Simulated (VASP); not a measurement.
# Ga3Ir: structure and properties in VASP

What structure does Ga3Ir take at this level, and what are its properties? The steps: full relaxation (r2SCAN + rVV10), second relaxation, single point with fields (r2SCAN + rVV10), bands along the symmetry lines (r2SCAN + rVV10), total and projected DOS (r2SCAN + rVV10), independent-particle dielectric function (r2SCAN + rVV10) and electric field gradients (r2SCAN + rVV10). The start is a computed cell from the Materials Project.

Main program and level: VASP 6.6.1; r2SCAN with rVV10; plane waves and PAW (Ga_d, Ir).

## (1) Starting point

Before any relaxation, the start is as follows. The structure is tetragonal, space group P4_2/mnm (No. 136). Conventional cell: a = 6.521 Å, b = 6.521 Å, c = 6.613 Å, α = 90.00°, β = 90.00°, γ = 90.00°. Ga has 2 Ir at 2.45 Å nearest. Ga has 3 Ir at 2.45 to 2.59 Å and 1 Ga at 2.54 Å nearest. Nearest to Ir lie 8 Ga at 2.45 to 2.59 Å. Farther neighbours are not listed.

As a file:

```cif
data_structure
_symmetry_space_group_name_H-M 'P 1'
_symmetry_Int_Tables_number 1
_cell_length_a 6.5209
_cell_length_b 6.5209
_cell_length_c 6.6129
_cell_angle_alpha 90.000
_cell_angle_beta 90.000
_cell_angle_gamma 90.000
_cell_volume 281.20
loop_
_atom_site_label
_atom_site_type_symbol
_atom_site_fract_x
_atom_site_fract_y
_atom_site_fract_z
_atom_site_occupancy
Ga1 Ga 0.00000 0.50000 0.50000 1
Ga2 Ga 0.50000 0.00000 0.00000 1
Ga3 Ga 0.50000 0.00000 0.50000 1
Ga4 Ga 0.00000 0.50000 0.00000 1
Ga5 Ga 0.36224 0.63776 0.25837 1
Ga6 Ga 0.63776 0.36224 0.25837 1
Ga7 Ga 0.13776 0.13776 0.75837 1
Ga8 Ga 0.86224 0.86224 0.75837 1
Ga9 Ga 0.63776 0.36224 0.74163 1
Ga10 Ga 0.36224 0.63776 0.74163 1
Ga11 Ga 0.86224 0.86224 0.24163 1
Ga12 Ga 0.13776 0.13776 0.24163 1
Ir13 Ir 0.16030 0.83970 0.50000 1
Ir14 Ir 0.83970 0.16030 0.50000 1
Ir15 Ir 0.33970 0.33970 0.00000 1
Ir16 Ir 0.66030 0.66030 0.00000 1
```

## (2) Full relaxation (r2SCAN + rVV10)

The start need not lie at this functional's minimum. ISIF = 3 frees volume, shape and positions, and EDIFFG sets the threshold on forces and stress at which the search stops. r2SCAN adds the kinetic-energy density, costs more than a GGA and is run with LASPH. LUSE_VDW switches on a nonlocal correlation term for dispersion.

Contents of INCAR:

```
SYSTEM = Ga3Ir
PREC = Accurate
ENCUT = 400
EDIFF = 1E-06
NELM = 100
ISMEAR = 1
SIGMA = 0.2
LREAL = .FALSE.
ALGO = Normal
METAGGA = R2SCAN
LUSE_VDW = .TRUE.
IVDW_NL = 2
BPARAM = 11.95
CPARAM = 0.0093
LASPH = .TRUE.
NBANDS = 119
LORBIT = 11
LWAVE = .FALSE.
LCHARG = .FALSE.
KPAR = 8
IBRION = 2
NSW = 60
ISIF = 3
EDIFFG = -0.01
```

Contents of POSCAR:

```
Ga3Ir
1.0
    6.5209337200      0.0000000000      0.0000000000
    0.0000000000      6.5209337200      0.0000000000
    0.0000000000      0.0000000000      6.6128553000
Ga Ir
12 4
Direct
    0.0000000000      0.5000000000      0.5000000000
    0.5000000000      0.0000000000      0.0000000000
    0.5000000000      0.0000000000      0.5000000000
    0.0000000000      0.5000000000      0.0000000000
    0.3622358900      0.6377641100      0.2583727500
    0.6377641100      0.3622358900      0.2583727500
    0.1377641100      0.1377641100      0.7583727500
    0.8622358900      0.8622358900      0.7583727500
    0.6377641100      0.3622358900      0.7416272500
    0.3622358900      0.6377641100      0.7416272500
    0.8622358900      0.8622358900      0.2416272500
    0.1377641100      0.1377641100      0.2416272500
    0.1603035700      0.8396964300      0.5000000000
    0.8396964300      0.1603035700      0.5000000000
    0.3396964300      0.3396964300      0.0000000000
    0.6603035700      0.6603035700      0.0000000000
```

Contents of KPOINTS:

```
Automatic mesh
0
Gamma
4 4 4
0 0 0
```

Potentials, in the order of the species: Ga_d and Ir (PBE family, release 64).

On the command line:

```sh
$ mpirun -np 8 vasp_std
```

The program printed:

```text
[banner, memory and clock lines left out]
running    8 mpi-ranks, on    1 nodes
 distrk:  each k-point on    1 cores,    8 groups
 distr:  one band on    1 cores,    1 groups

 POSCAR found type information on POSCAR GaIr
 POSCAR found :  2 types and      16 ions
|                                                                             |
|           W    W    AA    RRRRR   N    N  II  N    N   GGGG   !!!           |
|           W    W   A  A   R    R  NN   N  II  NN   N  G    G  !!!           |
|           W    W  A    A  R    R  N N  N  II  N N  N  G       !!!           |
|           W WW W  AAAAAA  RRRRR   N  N N  II  N  N N  G  GGG   !            |
|           WW  WW  A    A  R   R   N   NN  II  N   NN  G    G                |
|           W    W  A    A  R    R  N    N  II  N    N   GGGG   !!!           |
|                                                                             |
|     For optimal performance we recommend to set                             |
|       NCORE = 2 up to number-of-cores-per-socket                            |
|     NCORE specifies how many cores store one orbital (NPAR=cpu/NCORE).      |
|     This setting can greatly improve the performance of VASP for DFT.       |
|     The default, NCORE=1 might be grossly inefficient on modern             |
|     multi-core architectures or massively parallel machines. Do your        |
|     Unfortunately you need to use the default for GW and RPA                |
|     calculations (for HF NCORE is supported but not extensively tested      |
|     yet).                                                                   |
|                                                                             |

|                                                                             |
|               ----> ADVICE to this user running VASP <----                  |
|                                                                             |
|     You have switched on vdW-DFT.                                           |
|     This routine was written and supplied by Jiri Klimes. We recommend      |
|     that you carefully read and cite the following publications:            |
|       J. Klimes, D.R. Bowler, A. Michelides                                 |
|          J. Phys.: Cond Matt. 22 022201 (2010)                              |
|       J. Klimes, D.R. Bowler, A. Michelides                                 |
|          Phys. Rev. B. 83, 195131 (2011)                                    |
|     and references therein.                                                 |
|                                                                             |

|                                                                             |
|               ----> ADVICE to this user running VASP <----                  |
|                                                                             |
|     You enforced a specific xc type in the INCAR file but a different       |
|     [... a line on the potential file left out ...]
|     I HOPE YOU KNOW WHAT YOU ARE DOING!                                     |
|                                                                             |

 LDA part: xc-table for (None), standard interpolation
 POSCAR, INCAR and KPOINTS ok, starting setup
 FFT: planning ... GRIDC
 FFT: planning ... GRID_SOFT
 FFT: planning ... GRID
 WAVECAR not read
 entering main loop
       N       E                     dE             d eps       ncg     rms          rms(c)
Total rVV10 correction in eV:      5.6115631   221.0459140
Total rVV10 correction in eV:      5.6115631   221.0459140
Total rVV10 correction in eV:      5.6115631   221.0459140
Total rVV10 correction in eV:      5.6115631   221.0459140
Total rVV10 correction in eV:      5.6115631   221.0459140
Total rVV10 correction in eV:      5.6115631   221.0459140
Total rVV10 correction in eV:      5.6115631   221.0459140
Total rVV10 correction in eV:      5.6115631   221.0459140
DAV:   1     0.196500255232E+04    0.19650E+04   -0.68603E+04  4437   0.262E+03
DAV:   2     0.115971697031E+03   -0.18490E+04   -0.17828E+04  4284   0.727E+02
DAV:   3    -0.329228207496E+03   -0.44520E+03   -0.40373E+03  4602   0.238E+02
DAV:   4    -0.370236724412E+03   -0.41009E+02   -0.39093E+02  5129   0.727E+01
DAV:   5    -0.372036151276E+03   -0.17994E+01   -0.17809E+01  5216   0.173E+01    0.254E+01
Total rVV10 correction in eV:      5.5354342   221.0459248
Total rVV10 correction in eV:      5.5354342   221.0459248
Total rVV10 correction in eV:      5.5354342   221.0459248
Total rVV10 correction in eV:      5.5354342   221.0459248
Total rVV10 correction in eV:      5.5354342   221.0459248
Total rVV10 correction in eV:      5.5354342   221.0459248
Total rVV10 correction in eV:      5.5354342   221.0459248
Total rVV10 correction in eV:      5.5354342   221.0459248
DAV:   6    -0.347868451967E+03    0.24168E+02   -0.10392E+01  4888   0.207E+01    0.764E+00
Total rVV10 correction in eV:      5.5331339   221.0459249
Total rVV10 correction in eV:      5.5331339   221.0459249
Total rVV10 correction in eV:      5.5331339   221.0459249
Total rVV10 correction in eV:      5.5331339   221.0459249
Total rVV10 correction in eV:      5.5331339   221.0459249
Total rVV10 correction in eV:      5.5331339   221.0459249
Total rVV10 correction in eV:      5.5331339   221.0459249
Total rVV10 correction in eV:      5.5331339   221.0459249
DAV:   7    -0.347508681733E+03    0.35977E+00   -0.23812E+00  4912   0.110E+01    0.640E+00
Total rVV10 correction in eV:      5.5144133   221.0459249
Total rVV10 correction in eV:      5.5144133   221.0459249
Total rVV10 correction in eV:      5.5144133   221.0459249
Total rVV10 correction in eV:      5.5144133   221.0459249
Total rVV10 correction in eV:      5.5144133   221.0459249
Total rVV10 correction in eV:      5.5144133   221.0459249
Total rVV10 correction in eV:      5.5144133   221.0459249
Total rVV10 correction in eV:      5.5144133   221.0459249
DAV:   8    -0.347397330425E+03    0.11135E+00   -0.79432E-01  4712   0.784E+00    0.113E+00
Total rVV10 correction in eV:      5.5082273   221.0459249
Total rVV10 correction in eV:      5.5082273   221.0459249
Total rVV10 correction in eV:      5.5082273   221.0459249
Total rVV10 correction in eV:      5.5082273   221.0459249
Total rVV10 correction in eV:      5.5082273   221.0459249
Total rVV10 correction in eV:      5.5082273   221.0459249
Total rVV10 correction in eV:      5.5082273   221.0459249
Total rVV10 correction in eV:      5.5082273   221.0459249
DAV:   9    -0.347410616939E+03   -0.13287E-01   -0.23887E-01  5880   0.249E+00    0.481E-01
Total rVV10 correction in eV:      5.5068831   221.0459249
[...]
Total rVV10 correction in eV:      5.4638178   221.0459247
DAV:   7    -0.347411270557E+03    0.12155E-03   -0.22120E-04  4880   0.160E-01    0.196E-02
Total rVV10 correction in eV:      5.4636753   221.0459247
Total rVV10 correction in eV:      5.4636753   221.0459247
Total rVV10 correction in eV:      5.4636753   221.0459247
Total rVV10 correction in eV:      5.4636753   221.0459247
Total rVV10 correction in eV:      5.4636753   221.0459247
Total rVV10 correction in eV:      5.4636753   221.0459247
Total rVV10 correction in eV:      5.4636753   221.0459247
Total rVV10 correction in eV:      5.4636753   221.0459247
DAV:   8    -0.347411214682E+03    0.55874E-04   -0.83687E-05  5064   0.692E-02    0.516E-03
Total rVV10 correction in eV:      5.4636289   221.0459247
Total rVV10 correction in eV:      5.4636289   221.0459247
Total rVV10 correction in eV:      5.4636289   221.0459247
Total rVV10 correction in eV:      5.4636289   221.0459247
Total rVV10 correction in eV:      5.4636289   221.0459247
Total rVV10 correction in eV:      5.4636289   221.0459247
Total rVV10 correction in eV:      5.4636289   221.0459247
Total rVV10 correction in eV:      5.4636289   221.0459247
DAV:   9    -0.347411205603E+03    0.90791E-05   -0.19499E-05  4688   0.314E-02    0.302E-03
Total rVV10 correction in eV:      5.4636043   221.0459247
Total rVV10 correction in eV:      5.4636043   221.0459247
Total rVV10 correction in eV:      5.4636043   221.0459247
Total rVV10 correction in eV:      5.4636043   221.0459247
Total rVV10 correction in eV:      5.4636043   221.0459247
Total rVV10 correction in eV:      5.4636043   221.0459247
Total rVV10 correction in eV:      5.4636043   221.0459247
Total rVV10 correction in eV:      5.4636043   221.0459247
DAV:  10    -0.347411197090E+03    0.85131E-05   -0.49655E-06  3680   0.193E-02    0.213E-03
Total rVV10 correction in eV:      5.4636052   221.0459247
Total rVV10 correction in eV:      5.4636052   221.0459247
Total rVV10 correction in eV:      5.4636052   221.0459247
Total rVV10 correction in eV:      5.4636052   221.0459247
Total rVV10 correction in eV:      5.4636052   221.0459247
Total rVV10 correction in eV:      5.4636052   221.0459247
Total rVV10 correction in eV:      5.4636052   221.0459247
Total rVV10 correction in eV:      5.4636052   221.0459247
DAV:  11    -0.347411192554E+03    0.45358E-05   -0.17900E-06  2923   0.121E-02    0.726E-04
Total rVV10 correction in eV:      5.4636046   221.0459247
Total rVV10 correction in eV:      5.4636046   221.0459247
Total rVV10 correction in eV:      5.4636046   221.0459247
Total rVV10 correction in eV:      5.4636046   221.0459247
Total rVV10 correction in eV:      5.4636046   221.0459247
Total rVV10 correction in eV:      5.4636046   221.0459247
Total rVV10 correction in eV:      5.4636046   221.0459247
Total rVV10 correction in eV:      5.4636046   221.0459247
DAV:  12    -0.347411192526E+03    0.28023E-07   -0.62243E-07  2499   0.554E-03
Total rVV10 correction in eV:      5.4636047   221.0459247
Total rVV10 correction in eV:      5.4636047   221.0459247
Total rVV10 correction in eV:      5.4636047   221.0459247
Total rVV10 correction in eV:      5.4636047   221.0459247
Total rVV10 correction in eV:      5.4636047   221.0459247
Total rVV10 correction in eV:      5.4636047   221.0459247
Total rVV10 correction in eV:      5.4636047   221.0459247
Total rVV10 correction in eV:      5.4636047   221.0459247
Total rVV10 correction in eV:      5.4636051   221.0459247
Total rVV10 correction in eV:      5.4636051   221.0459247
Total rVV10 correction in eV:      5.4636051   221.0459247
Total rVV10 correction in eV:      5.4636051   221.0459247
Total rVV10 correction in eV:      5.4636051   221.0459247
Total rVV10 correction in eV:      5.4636051   221.0459247
Total rVV10 correction in eV:      5.4636051   221.0459247
Total rVV10 correction in eV:      5.4636051   221.0459247
   2 F= -.34741119E+03 E0= -.34741417E+03  d E =0.395720E-02
[...]
3 F= -.34742726E+03 E0= -.34743042E+03  d E =-.121122E-01
[...]
4 F= -.34742725E+03 E0= -.34743042E+03  d E =-.121047E-01
[...]
5 F= -.34742834E+03 E0= -.34743144E+03  d E =-.108373E-02
[...]
6 F= -.34742863E+03 E0= -.34743167E+03  d E =-.137839E-02
[...]
7 F= -.34742872E+03 E0= -.34743174E+03  d E =-.882557E-04
 trial-energy change:   -0.000088  1 .order   -0.000094   -0.000302    0.000114
 step:   0.7472(harm=  0.7661)  dis= 0.00079  next Energy=  -347.428738 (dE=-0.105E-03)
 bond charge predicted
       N       E                     dE             d eps       ncg     rms          rms(c)
Total rVV10 correction in eV:      5.4844799   221.0459234
Total rVV10 correction in eV:      5.4844799   221.0459234
Total rVV10 correction in eV:      5.4844799   221.0459234
Total rVV10 correction in eV:      5.4844799   221.0459234
Total rVV10 correction in eV:      5.4844799   221.0459234
Total rVV10 correction in eV:      5.4844799   221.0459234
Total rVV10 correction in eV:      5.4844799   221.0459234
Total rVV10 correction in eV:      5.4844799   221.0459234
DAV:   1    -0.347428715644E+03    0.57320E-05   -0.60262E-03  5218   0.225E-01    0.137E-02
Total rVV10 correction in eV:      5.4844915   221.0459236
Total rVV10 correction in eV:      5.4844915   221.0459236
Total rVV10 correction in eV:      5.4844915   221.0459236
Total rVV10 correction in eV:      5.4844915   221.0459236
Total rVV10 correction in eV:      5.4844915   221.0459236
Total rVV10 correction in eV:      5.4844915   221.0459236
Total rVV10 correction in eV:      5.4844915   221.0459236
Total rVV10 correction in eV:      5.4844915   221.0459236
DAV:   2    -0.347428736190E+03   -0.20546E-04   -0.15461E-04  5600   0.593E-02    0.816E-03
Total rVV10 correction in eV:      5.4844926   221.0459236
Total rVV10 correction in eV:      5.4844926   221.0459236
Total rVV10 correction in eV:      5.4844926   221.0459236
Total rVV10 correction in eV:      5.4844926   221.0459236
Total rVV10 correction in eV:      5.4844926   221.0459236
Total rVV10 correction in eV:      5.4844926   221.0459236
Total rVV10 correction in eV:      5.4844926   221.0459236
Total rVV10 correction in eV:      5.4844926   221.0459236
DAV:   3    -0.347428737907E+03   -0.17173E-05   -0.74351E-06  4888   0.133E-02    0.317E-03
Total rVV10 correction in eV:      5.4844989   221.0459236
Total rVV10 correction in eV:      5.4844989   221.0459236
Total rVV10 correction in eV:      5.4844989   221.0459236
Total rVV10 correction in eV:      5.4844989   221.0459236
Total rVV10 correction in eV:      5.4844989   221.0459236
Total rVV10 correction in eV:      5.4844989   221.0459236
Total rVV10 correction in eV:      5.4844989   221.0459236
Total rVV10 correction in eV:      5.4844989   221.0459236
DAV:   4    -0.347428738486E+03   -0.57861E-06   -0.12886E-06  2472   0.766E-03
Total rVV10 correction in eV:      5.4844934   221.0459236
Total rVV10 correction in eV:      5.4844934   221.0459236
Total rVV10 correction in eV:      5.4844934   221.0459236
Total rVV10 correction in eV:      5.4844934   221.0459236
Total rVV10 correction in eV:      5.4844934   221.0459236
Total rVV10 correction in eV:      5.4844934   221.0459236
Total rVV10 correction in eV:      5.4844934   221.0459236
Total rVV10 correction in eV:      5.4844934   221.0459236
Total rVV10 correction in eV:      5.4844979   221.0459236
Total rVV10 correction in eV:      5.4844979   221.0459236
Total rVV10 correction in eV:      5.4844979   221.0459236
Total rVV10 correction in eV:      5.4844979   221.0459236
Total rVV10 correction in eV:      5.4844979   221.0459236
Total rVV10 correction in eV:      5.4844979   221.0459236
Total rVV10 correction in eV:      5.4844979   221.0459236
Total rVV10 correction in eV:      5.4844979   221.0459236
   8 F= -.34742874E+03 E0= -.34743176E+03  d E =-.105670E-03
 curvature:  -0.47 expect dE=-0.230E-04 dE for cont linesearch -0.628E-06
 trial: gam= 0.06191 g(F)=  0.298E-04 g(S)=  0.196E-04 ort = 0.217E-04 (trialstep = 0.993E+00)
 search vector abs. value=  0.534E-04
 reached required accuracy - stopping structural energy minimisation
```

Wall time 25 min (8 MPI ranks of Intel Xeon Platinum 8488C (Sapphire Rapids), shared host); peak memory 7.5 GiB; 3.3 h of CPU time.

The logs omit lines about the potential files and the build; timing stands in the text.

(Part 1 of 9 ends here.)

[Lines on the potential files, build, host, timing and source positions are cut from VASP's logs without a mark.]

[Logs are printed without paths, hosts, clocks, repeated set-up lines and the standing remarks that a program may print on its own settings, such as how far it seeks lower states.]

[Hosts, paths, dates, database ids (printed as entryN), source tags and the programs' standing remarks are cut or masked in the printed files.]

[A measured line is paired with the nearest computed mode of its activity, which favours agreement.]

[In band tables of VASP the shares of atoms and orbitals are scaled to a sum of 1 inside the atoms' spheres.]
